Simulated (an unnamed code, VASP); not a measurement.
## Cross-check of TaGe2N4 (TaGe2N4 monolayer) between VASP and the unnamed code

Aim: how closely do two programs agree when they are given the same cell, functional and k mesh? The cell is taken from a series of runs on this material, whose earlier steps may have relaxed, scaled, displaced or heated it; both programs get it as it stands.

Method: plane waves, with VASP 6.6.1 beside it; PBE with D3(BJ), in the unnamed code.

## 1. Starting point

The cell holds 7 atoms: 4 N, 2 Ge and 1 Ta. Cell: a = 3.057 Å, b = 3.057 Å, c = 25.419 Å, α = 90.0°, β = 90.0°, γ = 120.0°. Vacuum lies along c.

Coordinates:

```
N Ge Ta
1.0
     3.05735    0.00000    0.00000
    -1.52867    2.64774    0.00000
     0.00000    0.00000   25.41867
N Ge Ta
4 2 1
Direct
  0.00000 0.00000 0.35407
  0.33333 0.66667 0.45200
  0.33333 0.66667 0.54800
  0.00000 0.00000 0.64593
  0.33333 0.66667 0.37821
  0.33333 0.66667 0.62179
  0.00000 0.00000 0.50000
```

## 2. The unnamed code: single point, PBE with D3(BJ)

The unnamed code runs on its default PAW (the set named soft_2) files.

A single point takes one fixed geometry, so differences don't come from the geometry; what else differs is listed under the comparison.

input.yaml reads:

```yaml
crystal:
  lattice:
    - [3.0573460587, 0.0, 0.0]
    - [-1.5286730294, 2.647739355, 0.0]
    - [0.0, 0.0, 25.4186651655]
  atoms:
    - { symbol: "N", position: [0.0, 0.0, 0.3540705203], spin: 0.01 }
    - { symbol: Ge, position: [0.3333333333, 0.6666666667, 0.3782138708] }
    - { symbol: "N", position: [0.3333333333, 0.6666666667, 0.4519999969], spin: 0.01 }
    - { symbol: Ta, position: [0.0, 0.0, 0.5], spin: 0.24 }
    - { symbol: "N", position: [0.3333333333, 0.6666666667, 0.5480000031], spin: 0.01 }
    - { symbol: Ge, position: [0.3333333333, 0.6666666667, 0.6217861292] }
    - { symbol: "N", position: [0.0, 0.0, 0.6459294797], spin: 0.01 }
magnetization:
  spin_polarized: true
kpoints:
  mp_grid: { grid: [18, 18, 1] }
  band_path:
    path: [[0, 0, 0], [0.5, 0, 0], [0.33333333, 0.33333333, 0], [0, 0, 0]]
    npoints: 16
hamiltonian:
  xc: pbe
  dispersion: d3bj
scf:
  occupations: { method: fermi_dirac, width: 0.02585 }
  convergence: { dr2_threshold: 1.0e-10 }
efield:
  axis: 3
  dipole_correction: true
  ramp_position: 0.97
  ramp_width: 0.06
  amplitude: 0
output:
  dos: { projected: true, e_range: [-6, 5] }
  write_potential: true
  write_density: true
  volumetric_format: npy
  elf: true
```

On the command line:

```bash
> dft run input.yaml --threads 4 --pin off --max-ram 6144MiB --backend cpu --events-out ev --progress --plain --runs-dir out
```

Numbers of over 12 decimals in the logs are rounded to 6 here.

The program printed:

```text
Engine: dft, x86_64-unknown-linux-gnu
Pseudopotentials: kind: paw
Pseudopotential: N, paw, valence charge 5, recommended cutoff 420 eV (normal), N.paw
Pseudopotential: Ge, paw, valence charge 14, recommended cutoff 420 eV (normal), Ge.paw
Pseudopotential: Ta, paw, valence charge 13, recommended cutoff 420 eV (normal), Ta.paw
Functional definition: PBE
  parameter kappa = 0.804
  parameter beta = 0.066725
  exchange = pbe_x(kappa = kappa, mu = beta*pi^2/3)
  correlation = pbe_c(beta = beta)
Crystal: 7 atoms, lattice volume = 205.766 Å³
Basis set: ecut = 420 eV, 4021 PW (Γ)
Bands: 38, of which v1, the nominal top of the filled ones, is band 31 counted from 1 (30 counted from 0)
Symmetry: 6 space group operations
k-points: 37 of 324 (time reversal used)
Non-local potential: N, projectors of the file, l = 0: 2, l = 1: 2, l = 2: 1
Non-local potential: Ge, projectors of the file, l = 0: 2, l = 1: 2, l = 2: 3, l = 3: 1
Non-local potential: Ta, projectors of the file, l = 0: 3, l = 1: 2, l = 2: 2, l = 3: 1
PAW form: soft (Blöchl's): semilocal exchange-correlation on the pseudo side does not see the compensation charge
PAW one-centre angular grid: N, 110 points (default); XC on 64 Gauss nodes
PAW one-centre angular grid: Ge, 590 points (default); XC on 64 Gauss nodes
PAW one-centre angular grid: Ta, 590 points (default); XC on 64 Gauss nodes
Initial density: superposition of atomic densities (neutral atoms: chi_scale 0, normalization atom)
Starting moments: Σ|m| = 0.28 μB on 5 of 7 sites
Initial wavefunctions: pseudopotential atomic-orbital guess
Functional: x = pbe(κ = 0.804, μ = 0.219515), c = pbe(β = 0.066725)
SCF iter   1: F=—  HF=-20041.173382 eV  |F-HF|=—  |Δ(HF+E_count)|=         —  Δρ=3.38e-2 (↑3.34e-2 ↓3.38e-2)  dr2=1.24e1  dr2_m=6.22e-3  M=0.048 μB ∫|m|=0.063 μB  β_m=0.36  ethr=3.10e-3  p=0.000 e·Å  D=1.36e-13 V/Å  ΔV_dip=-0.00 eV  dr2_dipole=2.18e-7  V_vac-E_F(+/−)=6.23/6.23 eV  ⟨swp⟩=9.1  Hψ=13347  notcnv=0
Mixer restart at iter 1: flushing history
efield: sawtooth ramp at fractional position 0.9700 (set: `efield.ramp_position`, or a place that a band, a saddle search or an elastic batch's reference lends), width 0.0600; the density the first Hamiltonian is built on has a dipole p = 0.000 e·Å; the dipole correction subtracts the counter field D = 1.36e-13 V/Å, which shifts the + side's vacuum level by -0.00 eV against the − side's; the planar-averaged density in the ramp window peaks in size at 1.0e-5 e/Å³
preconditioner: auto → LDOS  [metal: Δε(μ)=0.036 eV  Ē_g=18.173 eV  σ=0.026 eV  W_gap=0.31  n_scr=18 (ndim 8)  ℏωp=18.8 eV  f_vac=0.585  D(μ)=1.77/eV (n_scr^D=10)]
spin=Collinear: LDOS preconditioning applied to the charge; magnetization (m = ρ↑ − ρ↓) channel mixes plain (no charge-response kernel on spin).
SCF iter   2: F=—  HF=-20053.190747 eV  |F-HF|=—  |Δ(HF+E_count)|=    1.20e1  Δρ=1.60e-2 (↑1.60e-2 ↓1.60e-2)  dr2=2.30e0  dr2_m=2.75e-3  M=0.043 μB ∫|m|=0.055 μB  β_m=0.41  ethr=3.10e-3  p=-0.000 e·Å  D=-2.28e-5 V/Å  ΔV_dip=0.00 eV  dr2_dipole=1.82e-8  V_vac-E_F(+/−)=5.28/5.28 eV  ⟨swp⟩=3.1  Hψ=5446  notcnv=0  defer=139
density mixer auto → msr1: a metal under ldos (density of states about μ 0.53 of a free-electron gas's, 18 screened modes)
SCF iter   3: F=—  HF=-20061.013994 eV  |F-HF|=—  |Δ(HF+E_count)|=    7.82e0  Δρ=8.23e-3 (↑8.23e-3 ↓8.13e-3)  dr2=2.13e-1  dr2_m=3.52e-4  M=0.049 μB ∫|m|=0.054 μB  β_m=0.61  ethr=3.10e-3  p=-0.000 e·Å  D=-6.28e-5 V/Å  ΔV_dip=0.00 eV  dr2_dipole=1.00e-7  V_vac-E_F(+/−)=5.02/5.02 eV  ⟨swp⟩=3.1  Hψ=4940  notcnv=0  defer=137
SCF iter   4: F=—  HF=-20062.024830 eV  |F-HF|=—  |Δ(HF+E_count)|=    1.01e0  Δρ=2.38e-3 (↑2.38e-3 ↓2.38e-3)  dr2=2.07e-2  dr2_m=4.29e-5  M=0.073 μB ∫|m|=0.074 μB  β_m=0.65  ethr=3.49e-4  p=0.000 e·Å  D=3.14e-5 V/Å  ΔV_dip=-0.00 eV  dr2_dipole=1.14e-8  V_vac-E_F(+/−)=5.40/5.40 eV  ⟨swp⟩=2.9  Hψ=4895  notcnv=0  defer=137
SCF iter   5: F=—  HF=-20062.071234 eV  |F-HF|=—  |Δ(HF+E_count)|=   4.64e-2  Δρ=5.67e-4 (↑5.67e-4 ↓5.42e-4)  dr2=8.30e-4  dr2_m=1.83e-4  M=0.102 μB ∫|m|=0.103 μB  β_m=0.79  ethr=3.39e-5  p=-0.000 e·Å  D=-1.27e-6 V/Å  ΔV_dip=0.00 eV  dr2_dipole=6.49e-10  V_vac-E_F(+/−)=5.60/5.60 eV  ⟨swp⟩=4.0  Hψ=6542  notcnv=0  defer=137
SCF iter   6: F=—  HF=-20062.073511 eV  |F-HF|=—  |Δ(HF+E_count)|=   2.28e-3  Δρ=4.67e-4 (↑4.67e-4 ↓3.97e-4)  dr2=1.48e-4  dr2_m=3.33e-4  M=0.149 μB ∫|m|=0.150 μB  β_m=0.89  ethr=1.36e-6  p=0.000 e·Å  D=6.33e-6 V/Å  ΔV_dip=-0.00 eV  dr2_dipole=1.59e-10  V_vac-E_F(+/−)=5.60/5.60 eV  ⟨swp⟩=2.8  Hψ=5749  notcnv=0  defer=137
SCF iter   7: F=—  HF=-20062.074297 eV  |F-HF|=—  |Δ(HF+E_count)|=   7.86e-4  Δρ=5.11e-4 (↑5.11e-4 ↓4.83e-4)  dr2=3.31e-5  dr2_m=4.60e-4  M=0.197 μB ∫|m|=0.199 μB  β_m=0.95  ethr=2.43e-7  p=-0.000 e·Å  D=-3.55e-6 V/Å  ΔV_dip=0.00 eV  dr2_dipole=1.52e-10  V_vac-E_F(+/−)=5.58/5.58 eV  ⟨swp⟩=2.6  Hψ=5207  notcnv=0  defer=137
[...]
SCF iter  13: F=-20062.083327 eV  HF=-20062.083300 eV  |F-HF|=2.65e-5  |Δ(HF+E_count)|=   1.09e-3  Δρ=1.83e-4 (↑1.83e-4 ↓1.75e-4)  dr2=1.26e-5  dr2_m=5.91e-5  M=0.583 μB ∫|m|=0.596 μB  β_m=0.88  ethr=2.51e-8  p=-0.000 e·Å  D=-2.95e-6 V/Å  ΔV_dip=0.00 eV  dr2_dipole=6.64e-11  V_vac-E_F(+/−)=5.46/5.46 eV  ⟨swp⟩=4.0  Hψ=7871  notcnv=0  defer=138
SCF iter  14: F=-20062.083422 eV  HF=-20062.083423 eV  |F-HF|=7.78e-7  |Δ(HF+E_count)|=   1.22e-4  Δρ=8.66e-5 (↑8.66e-5 ↓4.22e-5)  dr2=1.29e-5  dr2_m=6.35e-6  M=0.615 μB ∫|m|=0.630 μB  β_m=0.94  ethr=2.06e-8  p=0.000 e·Å  D=1.58e-7 V/Å  ΔV_dip=-0.00 eV  dr2_dipole=3.86e-13  V_vac-E_F(+/−)=5.43/5.43 eV  ⟨swp⟩=3.7  Hψ=6902  notcnv=0  defer=138
SCF iter  15: F=-20062.083429 eV  HF=-20062.083428 eV  |F-HF|=1.59e-6  |Δ(HF+E_count)|=   5.11e-6  Δρ=4.32e-5 (↑4.32e-5 ↓2.06e-5)  dr2=2.37e-6  dr2_m=1.47e-6  M=0.612 μB ∫|m|=0.627 μB  β_m=0.97  ethr=2.06e-8  p=-0.000 e·Å  D=-3.73e-7 V/Å  ΔV_dip=0.00 eV  dr2_dipole=7.96e-13  V_vac-E_F(+/−)=5.43/5.43 eV  ⟨swp⟩=2.0  Hψ=4957  notcnv=0  defer=138
SCF iter  16: F=-20062.083421 eV  HF=-20062.083419 eV  |F-HF|=2.18e-6  |Δ(HF+E_count)|=   8.66e-6  Δρ=6.11e-5 (↑6.11e-5 ↓4.83e-5)  dr2=1.81e-6  dr2_m=5.22e-6  M=0.620 μB ∫|m|=0.635 μB  β_m=0.97  ethr=3.89e-9  p=0.000 e·Å  D=6.49e-7 V/Å  ΔV_dip=-0.00 eV  dr2_dipole=3.56e-12  V_vac-E_F(+/−)=5.43/5.43 eV  ⟨swp⟩=3.3  Hψ=5890  notcnv=0  defer=138  recentre
SCF iter  17: F=-20062.083430 eV  HF=-20062.083430 eV  |F-HF|=5.03e-8  |Δ(HF+E_count)|=   1.11e-5  Δρ=1.38e-5 (↑1.38e-5 ↓1.35e-5)  dr2=9.87e-8  dr2_m=3.20e-7  M=0.613 μB ∫|m|=0.627 μB  β_m=0.82  ethr=2.96e-9  p=-0.000 e·Å  D=-2.21e-7 V/Å  ΔV_dip=0.00 eV  dr2_dipole=4.33e-13  V_vac-E_F(+/−)=5.43/5.43 eV  ⟨swp⟩=3.1  Hψ=5847  notcnv=0  defer=138
SCF iter  18: F=-20062.083431 eV  HF=-20062.083431 eV  |F-HF|=2.95e-8  |Δ(HF+E_count)|=   5.32e-7  Δρ=6.69e-6 (↑6.69e-6 ↓6.49e-6)  dr2=9.63e-9  dr2_m=8.03e-8  M=0.611 μB ∫|m|=0.626 μB  β_m=0.75  ethr=1.62e-10  p=0.000 e·Å  D=1.34e-7 V/Å  ΔV_dip=-0.00 eV  dr2_dipole=1.50e-13  V_vac-E_F(+/−)=5.43/5.43 eV  ⟨swp⟩=3.2  Hψ=6025  notcnv=0  defer=138
SCF iter  19: F=-20062.083431 eV  HF=-20062.083431 eV  |F-HF|=2.63e-9  |Δ(HF+E_count)|=   2.05e-7  Δρ=1.74e-6 (↑1.74e-6 ↓1.70e-6)  dr2=9.26e-10  dr2_m=5.31e-9  M=0.610 μB ∫|m|=0.625 μB  β_m=0.79  ethr=1.58e-11  p=0.000 e·Å  D=3.94e-8 V/Å  ΔV_dip=-0.00 eV  dr2_dipole=1.45e-14  V_vac-E_F(+/−)=5.43/5.43 eV  ⟨swp⟩=3.8  Hψ=6772  notcnv=0  defer=138
SCF iter  20: F=-20062.083431 eV  HF=-20062.083431 eV  |F-HF|=2.69e-10  |Δ(HF+E_count)|=   1.28e-8  Δρ=3.38e-7 (↑3.38e-7 ↓3.18e-7)  dr2=1.11e-10  dr2_m=1.73e-10  M=0.610 μB ∫|m|=0.624 μB  β_m=0.81  ethr=1.52e-12  p=0.000 e·Å  D=5.11e-9 V/Å  ΔV_dip=-0.00 eV  dr2_dipole=5.50e-16  V_vac-E_F(+/−)=5.43/5.43 eV  ⟨swp⟩=3.9  Hψ=6961  notcnv=0  defer=138
SCF iter  21: F=-20062.083431 eV  HF=-20062.083431 eV  |F-HF|=1.67e-10  |Δ(HF+E_count)|=  3.67e-10  Δρ=9.18e-8 (↑7.22e-8 ↓9.18e-8)  dr2=2.60e-11  dr2_m=4.88e-12  M=0.610 μB ∫|m|=0.624 μB  ethr=1.00e-12  p=-0.000 e·Å  D=-7.40e-10 V/Å  ΔV_dip=0.00 eV  dr2_dipole=1.59e-16  V_vac-E_F(+/−)=5.43/5.43 eV  ⟨swp⟩=12.0  Hψ=13041  notcnv=0
SCF 1 converged in 21 iterations: F = -20062.083431 eV  dr2 = 2.60e-11
  greatest PAW one-centre occupation: 1.000 electrons in one spin orbital (limit 2), on the Ta atom at site 3 (counted from 0), in its partial waves of l = 0
at 3 of the mixer's solves, the last at iteration 10, it left a direction of its history that read negative out of its fit and stepped the other way along it
WARN: The output density's exchange-correlation potential varies sharply where the density is thin. Do not read a vacuum level from v_tot or v_xc, or from such a field of the output density. On a cell that repeats whose density bears no net charge and no dipole along the vacuum's axis use v_es (v_loc + v_h of the components); under efield.dipole_correction with no amplitude use v_es + v_field, which holds any externa [...]
NSCF: frozen V_eff on 49 k-points
efield: sawtooth ramp at fractional position 0.9700 (kept from the solve that this one continues, or follows in the run), width 0.0600; the density the first Hamiltonian is built on has a dipole p = -0.000 e·Å; the dipole correction subtracts the counter field D = -7.40e-10 V/Å, which shifts the + side's vacuum level by +0.00 eV against the − side's; the planar-averaged density in the ramp window peaks in size at 8.7e-6 e/Å³
SCF converged after 21 iterations
Magnetization: 0.6100 μB (30.8050 up, 30.1950 down)
Absolute magnetization: 0.6243 μB (∫|ρ↑−ρ↓|, with the PAW one-centre terms)
Spin contamination: 0.0021 ħ² per cell (⟨S²⟩ above its minimum at these occupations)
Per-site moments (μB) at R_I (Å): [(0.00527747, 0.770879), (0.00219356, 0.770879), (0.00635119, 0.773662), (0.216551, 0.885139), (0.00635119, 0.773662), (0.00219356, 0.770879), (0.00527747, 0.770879)]
Free energy (F): -20062.083431 eV
Harris-Foulkes:  -20062.083431 eV  (|F-HF|=1.67e-10)
Internal energy: -20062.077023 eV  (E = F + TS)
E sigma→0 (E₀):  -20062.080227 eV
Entropy (-TS):   -0.006408 eV (-0.915 meV/atom)
Fermi energy:    1.690171 eV
Dipole field:    D = -0.000000 V/Å  (p = -0.000000 e·Å, saw-weighted, corrected)
Work function:   Φ+ = 5.4341 eV   Φ− = 5.4341 eV
Levels:          The Fermi level and band energies are counted from a zero that moves with the ramp; work functions are not
--- Per-component energies (eV) ---
  E_band       = -996.772885
  E_kinetic    = 1113.605781
  E_local      = -77450.504116  (includes V_loc(G=0)·N_el)
  E_nonlocal   = 1043.474515
  E_hartree    = 37882.458347
  E_xc         = -609.639184
  E_vxc        = -638.819291  (∫ρ·V_xc dr)
  E_paw        = -12954.038837  (= ΣΔE_a)
  E_vpaw       = -829.447886  (= ΣTr[D̂ρ^β])
  E_aug_tail   = 0.001144  (compensation charges beyond the density's cutoff)
  E_efield     = 0.000000  (sawtooth field / dipole correction)
  E_vefield    = 0.000000  (∫n·V_field dr)
  E_ewald      = 30914.234613
  E_disp       = -1.669284  (pairwise vdW)
  E_smearing   = -0.006408  (= −TS)
  E_closure    = -0.000000  (closes the sum)
  Σ components = -20062.083431   (vs F -20062.083431, Δ=0.00e0)
--- Band table (eV; the first three rows and the last of 74) ---
  k-point 0 ↑: bands = [... 27 lower, -0.6603, -0.6603, -0.2069, 1.8591, 3.3660, 3.9790, 5.4294, 5.4294, ... 3 higher]
  k-point 1 ↑: bands = [... 27 lower, -0.7690, -0.7140, -0.1108, 2.0087, 3.5387, 3.8642, 5.4322, 5.4828, ... 3 higher]
  k-point 2 ↑: bands = [... 27 lower, -0.9363, -0.8642, -0.0447, 2.1638, 3.7385, 3.9230, 5.4433, 5.7416, ... 3 higher]
  k-point 36 ↓: bands = [... 27 lower, -1.9921, -0.6478, -0.0135, 2.3498, 4.5847, 5.9138, 6.0461, 6.7408, ... 3 higher]
```

The job ended after 53 s (4 threads of Intel Xeon Platinum 8259CL at 2.50GHz (Skylake/Cascade Lake), shared host; peak memory 1 GiB).

(Continued in part 2 of 2.)

[Lines on the potential files, build, host, timing and source positions are cut from VASP's logs without a mark.]

[Logs are printed without paths, hosts, clocks, repeated set-up lines and the standing remarks that a program may print on its own settings, such as how far it seeks lower states.]

[Hosts, paths, dates, database ids (printed as entryN), source tags and the programs' standing remarks are cut or masked in the printed files.]

[VASP runs that did not converge can be left out without a line of their own.]
